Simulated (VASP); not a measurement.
# Si (P4_122) in VASP: a series of runs

Si is run at these levels: PBE; tasks: relaxation of cell and atoms, single point.

Everything below comes from runs of VASP 6.6.1. Logs are shortened: lines on timing, memory, paths and dates and some standing lists are left out, and cuts for length are marked.

### Step 1. The cell of the first run

Symmetry: P4_122, No. 91, tetragonal system. The conventional cell has a = 4.355 Å, b = 4.355 Å, c = 3.362 Å, α = 90.00°, β = 90.00°, γ = 90.00°. Within 2.9 Å of Si (site symmetry 2) lie 4 Si at 2.19 to 2.25 Å.

### Step 2. Relaxation of cell and atoms, PBE

INCAR

```
SYSTEM = Si
PREC     = Accurate       ! precision mode
ENCUT    = 600            ! plane-wave cutoff, eV
EDIFF    = 1E-7           ! SCF threshold, eV
ISMEAR   = 0              ! smearing method
SIGMA    = 0.1            ! smearing width, eV
LREAL    = .FALSE.        ! projectors in reciprocal space
LASPH    = .TRUE.         ! aspherical terms in the spheres
NELM     = 100            ! most SCF steps
ALGO     = Normal         ! electronic algorithm
ISIF     = 3              ! what is computed and relaxed
LWAVE    = .FALSE.        ! write WAVECAR
LCHARG   = .FALSE.        ! write CHGCAR
GGA      = PE             ! functional
IBRION   = 2              ! ionic algorithm
NSW      = 90             ! ionic steps
EDIFFG   = -0.04          ! ionic threshold
```

KPOINTS

```
regular mesh
0
G
  4 4 6
  0 0 0
```

POSCAR

```
Si
1.0
    4.3551444200      0.0000000000      0.0000000000
    0.0000000000      4.3551444200      0.0000000000
    0.0000000000      0.0000000000      3.3623336300
Si
4
Direct
    0.3384865200      0.0000000000      0.7500000000
    0.6615134800      0.0000000000      0.2500000000
    0.0000000000      0.3384865200      0.0000000000
    0.0000000000      0.6615134800      0.5000000000
```

Potentials or basis: VASP PAW PBE potentials, release 64 (Si).

Run with:

```console
$ cat potpaw_PBE.64/Si/POTCAR > POTCAR
$ mpirun -np 1 vasp_std > vasp.out
```

OUTCAR:

```text
SYSTEM = Si
   PREC = Accurate
   ENCUT = 600
   EDIFF = 1E-7
   ISMEAR = 0
   LREAL = .FALSE.
   LASPH = .TRUE.
   NELM = 100
   ISIF = 3
   GGA = PE
   IBRION = 2
   NSW = 90
   EDIFFG = -0.04

 ion  position               nearest neighbor table
   1  0.338  0.000  0.750-   2 2.19   2 2.19   4 2.25   3 2.25
   2  0.662  0.000  0.250-   1 2.19   1 2.19   4 2.25   3 2.25
   3  0.000  0.338  0.000-   4 2.19   4 2.19   1 2.25   2 2.25
   4  0.000  0.662  0.500-   3 2.19   3 2.19   1 2.25   2 2.25

  LATTYP: Found a simple tetragonal cell.
 ALAT       =     4.3551444200
 C/A-ratio  =     0.7720372290

  Lattice vectors:

 A1 = (   4.3551444200,   0.0000000000,   0.0000000000)
 A2 = (   0.0000000000,   4.3551444200,   0.0000000000)
 A3 = (   0.0000000000,   0.0000000000,   3.3623336300)

Analysis of symmetry for initial positions (statically):
=====================================================================
 Subroutine PRICEL returns:
 Original cell was already a primitive cell.

 Routine SETGRP: Setting up the symmetry group for a
 simple tetragonal supercell.

 Subroutine GETGRP returns: Found  8 space group operations
 (whereof  2 operations were pure point group operations)
 out of a pool of 16 trial point group operations.

The static configuration has the point symmetry C_2 .
 The point group associated with its full space group is D_4 .

Analysis of symmetry for dynamics (positions and initial velocities):
=====================================================================
 Subroutine PRICEL returns:
 Original cell was already a primitive cell.

 Routine SETGRP: Setting up the symmetry group for a
 simple tetragonal supercell.

 Subroutine GETGRP returns: Found  8 space group operations
 (whereof  2 operations were pure point group operations)
 out of a pool of 16 trial point group operations.

The dynamic configuration has the point symmetry C_2 .
 The point group associated with its full space group is D_4 .

 Subroutine INISYM returns: Found  8 space group operations
 (whereof  2 operations are pure point group operations),
 and found     1 'primitive' translations

----------------------------------------------------------------------------------------

                                     Primitive cell

  volume of cell :      63.7743

  direct lattice vectors                    reciprocal lattice vectors
     4.355144420  0.000000000  0.000000000     0.229613511  0.000000000  0.000000000
     0.000000000  4.355144420  0.000000000     0.000000000  0.229613511  0.000000000
     0.000000000  0.000000000  3.362333630     0.000000000  0.000000000  0.297412485

  length of vectors
     4.355144420  4.355144420  3.362333630     0.229613511  0.229613511  0.297412485

  position of ions in fractional coordinates (direct lattice)
     0.338486520  0.000000000  0.750000000
     0.661513480  0.000000000  0.250000000
     0.000000000  0.338486520  0.000000000
     0.000000000  0.661513480  0.500000000

  ion indices of the primitive-cell ions
   primitive index   ion index
                 1           1
                 2           2
                 3           3
                 4           4

----------------------------------------------------------------------------------------

 KPOINTS: regular mesh

Automatic generation of k-mesh.
 Grid dimensions read from file:
 generate k-points for:    4    4    6

 Generating k-lattice:

  Cartesian coordinates                     Fractional coordinates (reciprocal lattice)
     0.057403378  0.000000000  0.000000000     0.250000000  0.000000000  0.000000000
     0.000000000  0.057403378  0.000000000     0.000000000  0.250000000  0.000000000
     0.000000000  0.000000000  0.049568747     0.000000000  0.000000000  0.166666667

  Length of vectors
     0.057403378  0.057403378  0.049568747

  Shift w.r.t. Gamma in fractional coordinates (k-lattice)
     0.000000000  0.000000000  0.000000000

 Subroutine IBZKPT returns following result:
 ===========================================

 Found     24 irreducible k-points:

 Following reciprocal coordinates:
            Coordinates               Weight
  0.000000  0.000000  0.000000      1.000000
  0.250000  0.000000  0.000000      4.000000
  0.500000  0.000000  0.000000      2.000000
  0.250000  0.250000  0.000000      4.000000
  0.500000  0.250000  0.000000      4.000000
  0.500000  0.500000  0.000000      1.000000
[... 16 lines left out ...]
  0.500000  0.250000  0.500000      4.000000
  0.500000  0.500000  0.500000      1.000000
   k-points           NKPTS =     24   k-points in BZ     NKDIM =     24   number of bands    NBANDS=     12
   number of dos      NEDOS =    301   number of ions     NIONS =      4
   total plane-waves  NPLWV =  36288
   dimension x,y,z NGX =    36 NGY =   36 NGZ =   28
   dimension x,y,z NGXF=    72 NGYF=   72 NGZF=   56
   ions per type =               4
   NGX,Y,Z   is equivalent  to a cutoff of  13.74, 13.74, 13.84 a.u.
   NGXF,Y,Z  is equivalent  to a cutoff of  27.48, 27.48, 27.69 a.u.
 SYSTEM =  Si
   PREC   = accura    normal or accurate (medium, high low for compatibility)
   ISTART =      0    job   : 0-new  1-cont  2-samecut
   ICHARG =      2    charge: 1-file 2-atom 10-const
   ISPIN  =      1    spin polarized calculation?
   LNONCOLLINEAR =      F non collinear calculations
   LSORBIT =      F    spin-orbit coupling
   LASPH  =      T    aspherical Exc in radial PAW
   ENCUT  =  600.0 eV  44.10 Ry    6.64 a.u.   8.70  8.70  6.72*2*pi/ulx,y,z
   NELM   =    100;   NELMIN=  2; NELMDL= -5     # of ELM steps
   EDIFF  = 0.1E-06   stopping-criterion for ELM
   LREAL  =      F    real-space projection
   EDIFFG = -.4E-01   stopping-criterion for IOM
   NSW    =     90    number of steps for IOM
   IBRION =      2    ionic relax: 0-MD 1-quasi-New 2-CG
   NFREE  =      1    steps in history (QN), initial steepest desc. (CG)
   ISIF   =      3    stress and relaxation
   ISYM   =      2    0-nonsym 1-usesym 2-fastsym
   POTIM  = 0.5000    time-step for ionic-motion
   TEBEG  =    0.0;   TEEND  =   0.0 temperature during run
   PSTRESS=    0.0 pullay stress
   NELECT =      16.0000    total number of electrons
   NUPDOWN=      -1.0000    fix difference up-down
   EMIN   =  10.00;   EMAX   =-10.00  energy-range for DOS
   EFERMI =   0.00;   METHOD = LEGACY
   ISMEAR =     0;   SIGMA  =   0.10  broadening in eV -4-tet -1-fermi 0-gaus
   EFERMI_NEDOS =   21; number of points for ismear=-14 and -15
   IALGO  =     38    algorithm
   IMIX   =      4    mixing-type and parameters
     AMIX     =   0.40;   BMIX     =  1.00
     AMIX_MAG =   1.60;   BMIX_MAG =  1.00
  volume/ion in A,a.u.               =      15.94       107.59
  Fermi-wavevector in a.u.,A,eV,Ry     =   1.032522  1.951185 14.505207  1.066103
  Thomas-Fermi vector in A             =   2.166724
   LORBIT       =      0    0 simple, 1 ext, 2 COOP (PROOUT), +10 PAW based schemes
   GGA     = PE    functional components
   LHFCALC =     F    Hartree Fock is set to
   AEXX    =    0.0000 exact exchange contribution
   IVDW    =     0    specifies the selected vdW correction
   LEPSILON=     F    determine dielectric tensor
   LRPA    =     F    only Hartree local field effects (RPA)
 conjugate gradient relaxation of ions
 non-spin polarized calculation
 Gauss-broadening in eV      SIGMA  =   0.10
  energy-cutoff  :      600.00
  volume of cell :       63.77
 maximum number of plane-waves:      2160
 NGX is ok and might be reduce to    36
   NGX = 17   NGY = 17   NGZ = 13

--------------------------------------- Ionic step        1  -------------------------------------------

 number of electron      16.0000000 magnetization

 Free energy of the ion-electron system (eV)
  ---------------------------------------------------
  ext. energy  EPLUGINS =         0.00000000
  ---------------------------------------------------
  free energy    TOTEN  =       -19.25779968 eV

  energy without entropy =      -19.25267492  energy(sigma->0) =      -19.25523730

 E-fermi :   8.3834     XC(G=0): -10.3866

 val. band max:        8.3571685663   @ k =   0.0000   0.0000   0.3333
 cond. band min:       8.3881982452   @ k =   0.5000   0.0000   0.3333
 fundamental gap:      0.0310296789
 Fermi energy:         8.3834471177

 k-point     1 :       0.0000    0.0000    0.0000
  band No.  band energies     occupation
      1      -5.5033      2.00000
      2       0.0518      2.00000
      3       2.0033      2.00000
      4       2.0033      2.00000
      5       4.0337      2.00000
      6       6.8285      2.00000
      7       6.8285      2.00000
      8       7.9449      2.00000
      9      10.4414      0.00000
     10      10.4414      0.00000
     11      11.8145      0.00000
     12      12.5014      0.00000
[... 568 lines left out ...]
  energy  without entropy=      -20.5387996315  energy(sigma->0) =      -20.54124975

--------------------------------------- Ionic step        7  -------------------------------------------

 number of electron      16.0000001 magnetization

 Free energy of the ion-electron system (eV)
  ---------------------------------------------------
  ext. energy  EPLUGINS =         0.00000000
  ---------------------------------------------------
  free energy    TOTEN  =       -20.54600983 eV

  energy without entropy =      -20.54100176  energy(sigma->0) =      -20.54350580

 E-fermi :   6.1843     XC(G=0):  -9.5702

 val. band max:        6.1519235054   @ k =   0.0000   0.0000   0.5000
 cond. band min:       6.2067740376   @ k =   0.5000   0.0000   0.3333
 fundamental gap:      0.0548505322
 Fermi energy:         6.1842847463

 k-point     1 :       0.0000    0.0000    0.0000
  band No.  band energies     occupation
      1      -6.1622      2.00000
      2      -1.4867      2.00000
      3       0.3985      2.00000
      4       0.3985      2.00000
      5       2.9052      2.00000
      6       4.3729      2.00000
      7       4.3729      2.00000
      8       5.8925      1.99996
      9       8.0803      0.00000
     10       8.0803      0.00000
     11       9.2067      0.00000
     12       9.2067      0.00000
[... 374 lines left out ...]
  FREE ENERGIE OF THE ION-ELECTRON SYSTEM (eV)
  ---------------------------------------------------
  free  energy   TOTEN  =       -20.5460098340 eV

  energy  without entropy=      -20.5410017572  energy(sigma->0) =      -20.54350580

 reached required accuracy - stopping structural energy minimisation
```

Wall time 64 s (1 thread of Intel Xeon 6975P-C, shared host); peak memory 0.18 GiB.

Results:

- Free energy: -20.5460 eV
- Relaxed volume: 19.68 Å³/atom
- Relaxed cell: a = 4.590 Å, b = 4.590 Å, c = 3.735 Å, α = 90.00°, β = 90.00°, γ = 90.00°
- Space group after relaxing (to 0.05 Å): P4_122 (No. 91)
- Energy gained by relaxing: 322.1 meV/atom
- Ionic steps: 7
- Pressure after relaxing: -0.1 GPa
- Largest force after relaxing: 0.004 eV/Å
- Band gap on the k mesh: zero (band 8 reaches 6.54 eV, above the bottom of band 9 at 6.15 eV)

Forces on the atoms (eV/Å):
```
Si  -0.004  0.000  0.000
Si   0.004  0.000  0.000
Si   0.000 -0.004  0.000
Si   0.000  0.004  0.000
```

Stress tensor (GPa, compression positive):
```
-0.20  0.00  0.00
 0.00 -0.20  0.00
 0.00  0.00  0.16
```

Step by step:
| step | energy change (eV) | largest force (eV/Å) | pressure (GPa) | volume (Å³) |
| --- | --- | --- | --- | --- |
| 1 | 0.0000 | 0.0595 | 29.89 | 63.77 |
| 2 | -0.5639 | 0.3999 | -10.49 | 95.16 |
| 3 | -1.2671 | 0.4366 | -0.37 | 79.14 |
| 4 | -1.2675 | 0.4351 | 0.00 | 78.81 |
| 5 | -1.2857 | 0.0393 | -0.23 | 78.98 |
| 6 | -1.2859 | 0.0111 | -0.24 | 79.01 |
| 7 | -1.2882 | 0.0039 | -0.08 | 78.71 |

Final structure:
```cif
data_structure
_symmetry_space_group_name_H-M 'P 1'
_symmetry_Int_Tables_number 1
_cell_length_a 4.5903
_cell_length_b 4.5903
_cell_length_c 3.7354
_cell_angle_alpha 90.000
_cell_angle_beta 90.000
_cell_angle_gamma 90.000
_cell_volume 78.71
loop_
_atom_site_label
_atom_site_type_symbol
_atom_site_fract_x
_atom_site_fract_y
_atom_site_fract_z
_atom_site_occupancy
Si1 Si 0.34312 0.00000 0.75000 1
Si2 Si 0.65688 0.00000 0.25000 1
Si3 Si 0.00000 0.34312 0.00000 1
Si4 Si 0.00000 0.65688 0.50000 1
```

Levels at points of the mesh, in eV from the Fermi level:
| k point | band 6 | band 7 | band 8 | band 9 | band 10 | band 11 |
| --- | --- | --- | --- | --- | --- | --- |
| (0.00, 0.00, 0.00) | -1.81 | -1.81 | -0.29 | 1.90 | 1.90 | 3.02 |
| (0.50, 0.00, 0.00) | -2.34 | -1.22 | -1.08 | 0.91 | 1.46 | 2.35 |
| (0.50, 0.50, 0.00) | -1.10 | -0.48 | -0.48 | 1.64 | 2.12 | 3.21 |
| (0.00, 0.00, 0.50) | -3.09 | -2.72 | -2.72 | -0.03 | -0.03 | 3.78 |
| (0.50, 0.00, 0.50) | -2.89 | -1.62 | -1.62 | 0.44 | 0.44 | 1.71 |
| (0.50, 0.50, 0.50) | -5.54 | -2.52 | -2.52 | 4.13 | 4.13 | 4.81 |

Caveat: the k points lie up to 0.34 Å⁻¹ apart in the final cell; the volume moved by over 15 % at a fixed basis, so the end points are rough.

[end of part 1 of 2]
